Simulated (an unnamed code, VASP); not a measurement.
# SnSeS: VASP beside the unnamed code

One calculation is typed for both programs; each brings its own data sets. How far apart do they land? Of the first pair: The structure shown is the start of the unnamed-code relaxation below; VASP solves that cell, so the two are compared at the walk's first step.

Main program and level: unnamed code; plane waves, with VASP 6.6.1 beside it; PBEsol.

## 1. The structure

The cell holds 3 atoms: 1 Sn, 1 S and 1 Se. Its edges and angles: a = 3.800 Å, b = 3.800 Å, c = 30.000 Å, α = 90.0°, β = 90.0°, γ = 120.0°. Vacuum lies along c. The height across the vacuum is the one that the program set for its solve, not the one typed.

## 2. The unnamed code: relaxation, PBEsol

The unnamed code runs on its PAW soft_1 files.

The two programs are compared at the cell with which this relaxation starts, whose forces are those of its first step.

input.yaml

```yaml
crystal:
  lattice:
    - [3.8, 0.0, 0.0]
    - [-1.9, 3.2909, 0.0]
    - [0.0, 0.0, 20.0]
  atoms:
    - { symbol: Sn, position: [0.0, 0.0, 0.5] }
    - { symbol: S, position: [0.333333, 0.666667, 0.575] }
    - { symbol: Se, position: [0.666667, 0.333333, 0.42] }
  periodic: [true, true, false]
kpoints:
  mp_grid: { grid: [6, 6, 1] }
hamiltonian:
  xc: pbesol
  pseudopotentials: { kind: paw, paw: { folder: soft_1 }, xc_functional: pbe }
scf:
  occupations: { method: gaussian, width: 0.1 }
output:
  forces: true
  stress: true
  eigenvalues: true
relax:
  adjacent_minimum: "off"
  f_tol: 0.05
  max_steps: 80
  cell: { stress_2d_tol: 0.02 }
```

The run is started by

```console
> dft run input.yaml --threads 8 --pin off --max-ram 16384MiB --backend cpu --events-out ev --progress --plain --runs-dir out
```

Numbers of over 12 decimals in the logs are rounded to 6 here.

The program printed:

```text
Warning: crystal.periodic: the lattice vector that does not repeat stood 0.000° off the slab's normal, 20.000 Å along it as the deck builds it. The run solves the slab on a vector along the normal, 30.000 Å long, with every atom where it was (on the deck's vector they left 16.90 Å outside them, and the widest stretch free of ions among them is 1.60 Å). A fractional position that the run reports is one of the run's ce [...]
Warning: the atoms were moved onto the symmetric positions of the space group found under crystal.symmetry.tolerance 1.0e-5 (fractional; no operation is sought that the atoms, as they stand in a round, miss by more than twice it, and no atom is moved by as much as it), and the run uses the moved positions. Before a round's move an operation carried an atom to 3.80e-6 Å from where it should land, the largest such dist [...]
The last accepted step is kept in <dir> (removed where the run ends without a failure and the disk answers)
[...]
preconditioner: auto → none  [insulator: Δε(μ)=0.926 eV  Ē_g=9.564 eV  σ=0.100 eV  W_gap=1.00  n_scr=16 (ndim 8)  ℏωp=7.8 eV  f_vac=0.774  D(μ)=0.00/eV (n_scr^D=0)  ε∞_Penn≈1.7]
SCF iter   2: F=—  HF=-12260.013535 eV  |F-HF|=—  |Δ(HF+E_count)|=   7.40e-4  Δρ=4.48e-4  dr2=8.03e-3  ethr=2.23e-6  ⟨swp⟩=3.4  Hψ=278  notcnv=0  recentre
SCF iter   3: F=—  HF=-12260.012696 eV  |F-HF|=—  |Δ(HF+E_count)|=   8.39e-4  Δρ=1.14e-4  dr2=1.28e-4  ethr=2.23e-6  ⟨swp⟩=3.7  Hψ=277  notcnv=0
SCF iter   4: F=—  HF=-12260.012715 eV  |F-HF|=—  |Δ(HF+E_count)|=   1.88e-5  Δρ=3.49e-5  dr2=2.64e-6  ethr=3.55e-7  ⟨swp⟩=2.6  Hψ=235  notcnv=0
SCF iter   5: F=—  HF=-12260.012715 eV  |F-HF|=—  |Δ(HF+E_count)|=   3.19e-7  Δρ=1.09e-5  dr2=6.07e-7  ethr=7.33e-9  ⟨swp⟩=3.4  Hψ=340  notcnv=0
SCF iter   6: F=-12260.012715 eV  HF=-12260.012715 eV  |F-HF|=1.56e-8  |Δ(HF+E_count)|=   1.92e-8  Δρ=4.27e-6  dr2=5.34e-8  ethr=8.33e-10  ⟨swp⟩=12.1  Hψ=895  notcnv=0
SCF 4 converged in 6 iterations: F = -12260.012715 eV  dr2 = 5.34e-8
relax step   4: F+E_penalty+E_count = -12260.01271535 eV  Δ(F+E_penalty+E_count) = -1.216e-3 eV  max|allowed force component| = 4.378e-2 eV/Å  Δτ_max = 0.0065 Å  P = +0.041 N/m  Ω = 361.104 Å³  energy of the carried Pulay correction = +2.339e-4 eV  fix = [c, alpha, beta]  reactions: c +0.000 N/m  (6 SCF iters, dr2 threshold 3.00e-7 eV, accepted)
[...]
relax step   5: F+E_penalty+E_count = -12260.01281783 eV  Δ(F+E_penalty+E_count) = -1.025e-4 eV  max|allowed force component| = 7.237e-3 eV/Å  Δτ_max = 0.0040 Å  P = +0.012 N/m  Ω = 360.898 Å³  energy of the carried Pulay correction = +2.374e-4 eV  fix = [c, alpha, beta]  reactions: c +0.000 N/m  (8 SCF iters, dr2 threshold 2.43e-9 eV, accepted)
[...]
relax step   6: F+E_penalty+E_count = -12260.01258735 eV  Δ(F+E_penalty+E_count) = +2.305e-4 eV  max|allowed force component| = 7.246e-3 eV/Å  Δτ_max = 0.0000 Å  P = +0.012 N/m  Ω = 360.898 Å³  fix = [c, alpha, beta]  reactions: c +0.000 N/m  stress off target by 1.17e-2 N/m on what of the cell is left free  SCF on the basis re-selected at this cell (its energy is not comparable with the rows above)  (8 SCF iters)
basis re-selected at this cell: Δ(F+E_penalty+E_count) = +2.305e-4 eV, ΔP = -0.000 N/m vs the last step (what re-selecting the basis moved, of the pressure what is left beyond the Pulay correction that the steps carried, after the strain that the cell walked since its last selection, with what the two solves' SCF thresholds leave and, on support functions, any second-order correction that the steps lacked; it is no measure of the basis error at this ecutwfc). The dense FFT grid was sized anew with the basis: this SCF ran on 25×25×216 points, the steps before it on 27×27×216, so part of this shift can come from that change (see relax.cell in the input reference). [rest of the remark cut]
SCF converged after 8 iterations
Free energy (F): -12260.012587 eV
Harris-Foulkes:  -12260.012587 eV  (|F-HF|=3.46e-11)
Internal energy: -12260.012587 eV  (E = F + TS)
E sigma→0 (E₀):  -12260.012587 eV
Fermi energy:    -5.711794 eV
--- Per-component energies (eV) ---
  E_band       = -980.777230
  E_kinetic    = 384.741312
  E_local      = -63173.389118  (includes V_loc(G=0)·N_el)
  E_nonlocal   = -170.981407
  E_hartree    = 31378.353626
  E_xc         = -296.240399
  E_vxc        = -252.071430  (∫ρ·V_xc dr)
  E_paw        = -6976.775983  (= ΣΔE_a)
  E_vpaw       = -525.783688  (= ΣTr[D̂ρ^β])
  E_aug_tail   = -0.000087  (compensation charges beyond the density's cutoff)
  E_ewald      = 26592.924228
  E_core_change = 1.355241  (= ΣΔE_core)
  E_smearing   = -0.000000  (= −TS)
  E_closure    = 0.000000  (closes the sum)
  Σ components = -12260.012587   (vs F -12260.012587, Δ=0.00e0)
--- Forces (eV/Å), atoms counted from 1 ---
  atom   1  Sn    -0.00000000    -0.00000000    -0.00724600
  atom   2  S      0.00000000     0.00000000     0.00103224
  atom   3  Se     0.00000000    -0.00000000     0.00621367
  max |Σ_I F_I| component: 9.36e-8 eV/Å
--- 2D stress c σ (N/m, compression-positive) ---
        0.011716       0.000000       0.000000
        0.000000       0.011716       0.000000
        0.000000       0.000000       0.000000
  P = ½ c Tr σ = 0.0117 N/m
--- Band table (eV; the first three rows and the last of 7) ---
  k-point 0: bands = ["-52.8085", "-52.8085", "-52.7897", "-52.7897", "-52.7818", "-27.2759", "-27.2759", "-27.2355", "-27.2159", "-27.2159", "-19.9553", "-18.3610", "-11.6912", "-7.4018", "-7.1080", "-7.1080", "-6.1660", "-6.1660", "-4.4009", "-2.9339", "-1.3670", "-1.3670"]
  k-point 1: bands = ["-52.8085", "-52.8083", "-52.7898", "-52.7898", "-52.7817", "-27.2902", "-27.2636", "-27.2282", "-27.2217", "-27.2144", "-19.6651", "-18.1583", "-11.7962", "-8.6267", "-7.6390", "-7.5016", "-7.2395", "-6.2406", "-3.7847", "-2.1444", "-1.0647", "-0.7813"]
  k-point 2: bands = ["-52.8085", "-52.8079", "-52.7899", "-52.7898", "-52.7815", "-27.3237", "-27.2494", "-27.2411", "-27.2008", "-27.2007", "-18.8878", "-17.7642", "-12.6133", "-10.2199", "-8.5713", "-8.3936", "-7.0248", "-6.4882", "-4.7180", "-1.8709", "-0.6111", "-0.1930"]
  k-point 6: bands = ["-52.8080", "-52.8080", "-52.7899", "-52.7899", "-52.7814", "-27.2963", "-27.2932", "-27.2163", "-27.2156", "-27.1939", "-17.7912", "-17.7131", "-13.4927", "-10.1991", "-9.9535", "-9.6682", "-7.2250", "-7.0699", "-4.1342", "-0.7488", "-0.6402", "0.6358"]
--- Relaxed structure (5 steps of the walk, 4 accepted, 1 SCFs on fresh bases) ---
  F+E_penalty+E_count = -12260.01258735 eV   max|allowed force component| = 7.246e-3 eV/Å   (the final SCF, on the basis selected at the relaxed cell)
  cell:  # Å, volume = 360.8980 Å³
    - [3.727059, 0.0, 0]
    - [-1.863530, 3.227728, 0]
    - [0, 0, 30.0]
  atoms:
    - { symbol: Sn, position: [6.000067814687168e-19, 0, 0.333926] }
    - { symbol: S, position: [0.333333, 0.666667, 0.382323] }
    - { symbol: Se, position: [0.666667, 0.333333, 0.280418] }
```

Elapsed: 6.2 s, on 8 threads of Arm Neoverse V2, shared host; peak memory 0.76 GiB.

In the SCF lines HF is the Harris–Foulkes energy and dr2 the Hartree energy of the density residual, in eV; the loop may stop once dr2 is under the threshold and the program's other checks hold. Hψ counts applications of the Hamiltonian.

## 3. VASP: single point, PBEsol, start cell, pair 1

The same cell, functional, mesh and smearing now go to VASP, with its own data sets.

Lines of VASP's logs that name or quote its potential files are left out.

INCAR

```
SYSTEM = SnSeS
PREC = Accurate
ENCUT = 400
EDIFF = 1E-06
NELM = 120
ISMEAR = 0
SIGMA = 0.1
LREAL = .FALSE.
ALGO = Normal
GGA = PS
NBANDS = 19
LORBIT = 11
LWAVE = .FALSE.
LCHARG = .FALSE.
ISIF = 2
LDIPOL = .TRUE.
IDIPOL = 3
DIPOL = 0.5 0.5 0.332
LVHAR = .TRUE.
LASPH = .TRUE.
GGA_COMPAT = .FALSE.
EFERMI = MIDGAP
NELMDL = -8
KPAR = 2
```

POSCAR

```
SnSeS
1.0
    3.8000020000      0.0000000000      0.0000000000
   -1.9000010000      3.2908980000      0.0000000000
    0.0000000000      0.0000000000     30.0000000000
Sn S Se
1 1 1
Direct
    0.0000000000      0.0000000000      0.3333333333
    0.3333333333      0.6666666667      0.3833333333
    0.6666666667      0.3333333333      0.2800000000
```

KPOINTS

```
Automatic mesh
0
Gamma
6 6 1
0 0 0
```

Potentials, in the order of the species: Sn_d, S and Se (PBE family, release 64).

The run is started by

```console
> mpirun -np 2 vasp_std
```

The program printed:

```text
[banner, memory and clock lines left out]
running    2 mpi-ranks, on    1 nodes
 distrk:  each k-point on    1 cores,    2 groups
 distr:  one band on    1 cores,    1 groups

 POSCAR found type information on POSCAR SnS Se
 POSCAR found :  3 types and       3 ions
|                                                                             |
|               ----> ADVICE to this user running VASP <----                  |
|                                                                             |
|     You enforced a specific xc type in the INCAR file but a different       |
|     [... a line on the potential file left out ...]
|     I HOPE YOU KNOW WHAT YOU ARE DOING!                                     |
|                                                                             |

 LDA part: xc-table for (Slater+PW92), standard interpolation
 POSCAR, INCAR and KPOINTS ok, starting setup
 FFT: planning ... GRIDC
 FFT: planning ... GRID_SOFT
 FFT: planning ... GRID
 WAVECAR not read
 entering main loop
       N       E                     dE             d eps       ncg     rms          rms(c)
DAV:   1     0.166895371266E+03    0.16690E+03   -0.93759E+03   322   0.835E+02
DAV:   2     0.704204070809E+01   -0.15985E+03   -0.15577E+03   347   0.212E+02
DAV:   3    -0.131720218306E+02   -0.20214E+02   -0.20135E+02   329   0.866E+01
DAV:   4    -0.138611675729E+02   -0.68915E+00   -0.68744E+00   371   0.193E+01
DAV:   5    -0.138735043603E+02   -0.12337E-01   -0.12336E-01   416   0.259E+00
DAV:   6    -0.138735780035E+02   -0.73643E-04   -0.73643E-04   390   0.188E-01
DAV:   7    -0.138735807525E+02   -0.27490E-05   -0.27491E-05   419   0.294E-02
DAV:   8    -0.138735807817E+02   -0.29208E-07   -0.29151E-07   304   0.352E-03    0.608E+00
DAV:   9    -0.135144769749E+02    0.35910E+00   -0.90988E-01   414   0.959E+00    0.421E+00
DAV:  10    -0.134913250916E+02    0.23152E-01   -0.34086E-01   316   0.393E+00    0.811E-01
DAV:  11    -0.134846768381E+02    0.66483E-02   -0.64475E-02   344   0.199E+00    0.337E-01
DAV:  12    -0.134843762433E+02    0.30059E-03   -0.58382E-03   322   0.524E-01    0.185E-01
DAV:  13    -0.134844022758E+02   -0.26032E-04   -0.10313E-03   342   0.196E-01    0.821E-02
DAV:  14    -0.134844075222E+02   -0.52464E-05   -0.11634E-04   377   0.686E-02    0.405E-02
[...]
DAV:  18    -0.134844952877E+02   -0.35683E-04   -0.38769E-06   266   0.806E-03    0.787E-03
DAV:  19    -0.134845300604E+02   -0.34773E-04   -0.14879E-06   249   0.460E-03    0.209E-03
DAV:  20    -0.134845536069E+02   -0.23547E-04   -0.12949E-06   271   0.320E-03    0.184E-03
DAV:  21    -0.134845645372E+02   -0.10930E-04   -0.22875E-07   290   0.217E-03    0.104E-03
DAV:  22    -0.134845699945E+02   -0.54573E-05   -0.88079E-08   283   0.108E-03    0.822E-04
DAV:  23    -0.134845718446E+02   -0.18501E-05   -0.49284E-08   291   0.121E-03    0.250E-04
DAV:  24    -0.134845730373E+02   -0.11928E-05   -0.13058E-08   248   0.442E-04    0.390E-04
DAV:  25    -0.134845736348E+02   -0.59748E-06   -0.49160E-09   243   0.335E-04
   1 F= -.13484574E+02 E0= -.13484574E+02  d E =-.659440E-12
```

From OUTCAR (step 3):

```text
ion  position               nearest neighbor table
   1  0.000  0.000  0.333-   2 2.66   2 2.66   2 2.66   3 2.72   3 2.72   3 2.72
   2  0.333  0.667  0.383-   1 2.66   1 2.66   1 2.66
   3  0.667  0.333  0.280-   1 2.72   1 2.72   1 2.72

  LATTYP: Found a hexagonal cell.
 ALAT       =     3.8000020000
 C/A-ratio  =     7.8947326870

 Subroutine GETGRP returns: Found  6 space group operations
 (whereof  6 operations were pure point group operations)

The static configuration has the point symmetry C_3v.

 Found      7 irreducible k-points:

   k-points           NKPTS =      7   k-points in BZ     NKDIM =      7   number of bands    NBANDS=     19

   dimension x,y,z NGX =    28 NGY =   28 NGZ =  196
   dimension x,y,z NGXF=    56 NGYF=   56 NGZF=  392

   ENCUT  =  400.0 eV  29.40 Ry    5.42 a.u.   6.20  6.20 48.92*2*pi/ulx,y,z

   NELECT =      26.0000    total number of electrons

 k-points in reciprocal lattice and weights: Automatic mesh
   0.00000000  0.00000000  0.00000000       0.028
   0.16666667  0.00000000  0.00000000       0.167
   0.33333333  0.00000000  0.00000000       0.167
   0.50000000  0.00000000  0.00000000       0.083
   0.16666667  0.16666667  0.00000000       0.167
   0.33333333  0.16666667  0.00000000       0.333
   0.33333333  0.33333333  0.00000000       0.056

 dipolmoment           0.000000      0.000000      0.029860 electrons x Angstroem

 average (electrostatic) potential at core
       1-110.6207       2 -94.8227       3 -61.3702

 E-fermi :  -3.8220

 k-point     1 :       0.0000    0.0000    0.0000
  band No.  band energies     occupation
    ...
      9      -5.2815      2.00000
     10      -4.9707      2.00000
     11      -4.9707      2.00000
     12      -4.3055      2.00000
     13      -4.3055      2.00000
     14      -2.6283      0.00000
     15      -1.0890      0.00000
     16       0.5017      0.00000
     17       0.5017      0.00000
     18       1.5253      0.00000
    ...

 k-point     2 :       0.1667    0.0000    0.0000
  band No.  band energies     occupation
    ...
      9      -6.4390      2.00000
     10      -5.5077      2.00000
     11      -5.4743      2.00000
     12      -5.1441      2.00000
     13      -4.3239      2.00000
     14      -2.0220      0.00000
     15      -0.2826      0.00000
     16       0.7551      0.00000
     17       1.0341      0.00000
     18       1.8997      0.00000
    ...

 k-point     3 :       0.3333    0.0000    0.0000
  band No.  band energies     occupation
    ...
      9      -7.9800      2.00000
     10      -6.4180      2.00000
     11      -6.2322      2.00000
     12      -4.9547      2.00000
     13      -4.5257      2.00000
     14      -2.8395      0.00000
     15       0.0159      0.00000
     16       1.3618      0.00000
     17       1.5948      0.00000
     18       2.2171      0.00000
    ...

  Total       -1.7068528     -1.7068526     -1.3152607     -0.0000000      0.0000000     -0.0000000
  in kB       -7.2893224     -7.2893212     -5.6169808     -0.0000000      0.0000000     -0.0000000
  external PRESSURE =      -6.7318748 kB  Pullay stress =       0.0000000 kB

  energy-cutoff  :      400.00
  volume of cell :      375.16
      direct lattice vectors                 reciprocal lattice vectors
     3.800002000  0.000000000  0.000000000     0.263157756  0.151934214  0.000000000
    -1.900001000  3.290898000  0.000000000     0.000000000  0.303868427  0.000000000
     0.000000000  0.000000000 30.000000000     0.000000000  0.000000000  0.033333333

 POSITION                                       TOTAL-FORCE (eV/Angst)
 -----------------------------------------------------------------------------------
      0.00000      0.00000     10.00000         0.000000      0.000000      0.415689
     -0.00000      2.19393     11.50000        -0.000000      0.000000     -0.630121
      1.90000      1.09697      8.40000         0.000000      0.000000      0.214431
 -----------------------------------------------------------------------------------
    total drift:                                0.000000      0.000001      0.002105

  FREE ENERGIE OF THE ION-ELECTRON SYSTEM (eV)
  ---------------------------------------------------
  free  energy   TOTEN  =       -13.4845736348 eV

  energy  without entropy=      -13.4845736348  energy(sigma->0) =      -13.48457363

 vacuum level on the upper side and lower side of the slab         2.268         1.836

 total charge
# of ion       s       p       d       tot
------------------------------------------
    1        1.043   0.988  10.100  12.132
    2        1.361   2.272   0.000   3.633
    3        1.484   2.303   0.025   3.812
--------------------------------------------------
tot          3.888   5.564  10.125  19.577

[... 3 further parts left out ...]
```

The run ends at a pressure of -0.67 GPa, with forces up to 0.63 eV/Å.

## 4. Comparison

Known differences besides the potentials themselves: the unnamed code cuts the interaction across the vacuum, VASP repeats the sheet with a dipole correction (LDIPOL); the data sets hold 36 valence electrons in the unnamed code (on its PAW soft_1 files) and 26 in VASP; the unnamed code makes its cores anew for this functional, VASP keeps those of its PBE data sets; the unnamed code takes its cutoff from its data sets, VASP runs at 400 eV. Total energies have different zeros and are not compared.

Forces (eV/Å; atoms numbered as in POSCAR):

| atom | unnamed code x, y, z | VASP x, y, z |
| --- | --- | --- |
| Sn1 | 0.000, 0.000, 0.401 | 0.000, 0.000, 0.416 |
| S2 | 0.000, 0.000, -0.634 | 0.000, 0.000, -0.630 |
| Se3 | 0.000, 0.000, 0.233 | 0.000, 0.000, 0.214 |

The forces differ by 8.2 meV/Å r.m.s., which is 3.1 % of the r.m.s. force of 0.262 eV/Å (both taken over all components). Where the cell holds vacuum, a pressure given here is an average over it and none of the material.

## 5. The unnamed code: relaxation, PBEsol

This run makes the geometry at which the two programs are then compared.

The structure compared here is the end of the unnamed-code relaxation.

This is the run of step 2 again, met here at its other cell.

## 6. VASP: single point, PBEsol, relaxed cell, pair 2

The same cell, functional, mesh and smearing now go to VASP, with its own data sets.

INCAR is that of step 3.

POSCAR

```
SnSeS
1.0
    3.7270591554      0.0000000000      0.0000000000
   -1.8635295777      3.2277279100      0.0000000000
    0.0000000000      0.0000000000     30.0000000000
Sn S Se
1 1 1
Direct
    0.0000000000      0.0000000000      0.3339261756
    0.3333333333      0.6666666667      0.3823228279
    0.6666666667      0.3333333333      0.2804176633
```

KPOINTS is that of step 3.

The run is started by

```console
> mpirun -np 2 vasp_std
```

The program printed:

```text
[banner, memory and clock lines left out]
running    2 mpi-ranks, on    1 nodes
[...]
[... a notice as in an earlier step ...]

 LDA part: xc-table for (Slater+PW92), standard interpolation
 POSCAR, INCAR and KPOINTS ok, starting setup
[...]
entering main loop
       N       E                     dE             d eps       ncg     rms          rms(c)
DAV:   1     0.166425733678E+03    0.16643E+03   -0.94812E+03   322   0.848E+02
DAV:   2     0.702018633480E+01   -0.15941E+03   -0.15590E+03   364   0.214E+02
DAV:   3    -0.132516295996E+02   -0.20272E+02   -0.20137E+02   331   0.863E+01
DAV:   4    -0.139100925694E+02   -0.65846E+00   -0.65773E+00   369   0.189E+01
[...]
DAV:  22    -0.135322280367E+02   -0.63233E-05   -0.16721E-07   285   0.131E-03    0.114E-03
DAV:  23    -0.135322311642E+02   -0.31274E-05   -0.69473E-08   283   0.181E-03    0.291E-04
DAV:  24    -0.135322320606E+02   -0.89638E-06   -0.97805E-09   251   0.538E-04
   1 F= -.13532232E+02 E0= -.13532232E+02  d E =-.812830E-11
```

Parts of OUTCAR (step 6):

```text
  Total        0.0167723      0.0167723      0.0083765      0.0000000      0.0000000      0.0000000
  in kB        0.0744595      0.0744595      0.0371867      0.0000000      0.0000000      0.0000000
  external PRESSURE =       0.0620352 kB  Pullay stress =       0.0000000 kB

 POSITION                                       TOTAL-FORCE (eV/Angst)
 -----------------------------------------------------------------------------------
      0.00000      0.00000     10.01779         0.000000      0.000000      0.005886
     -0.00000      2.15182     11.46968         0.000000      0.000000      0.008667
      1.86353      1.07591      8.41253        -0.000000      0.000000     -0.014554
 -----------------------------------------------------------------------------------
    total drift:                               -0.000000     -0.000000      0.000375

  FREE ENERGIE OF THE ION-ELECTRON SYSTEM (eV)
  ---------------------------------------------------
  free  energy   TOTEN  =       -13.5322320606 eV

  energy  without entropy=      -13.5322320605  energy(sigma->0) =      -13.53223206

[... 1 part as in an earlier step ...]

[... 2 further parts left out ...]
[key lines of the parts left out:]
E-fermi :  -3.5766
```

The run ends at a pressure of 0.01 GPa, with forces up to 0.015 eV/Å.

[end of part 1 of 2]

[Lines on the potential files, build, host, timing and source positions are cut from VASP's logs without a mark.]

[Logs are printed without paths, hosts, clocks, repeated set-up lines and the standing remarks that a program may print on its own settings, such as how far it seeks lower states.]

[Hosts, paths, dates, database ids (printed as entryN), source tags and the programs' standing remarks are cut or masked in the printed files.]

[VASP runs that did not converge can be left out without a line of their own.]
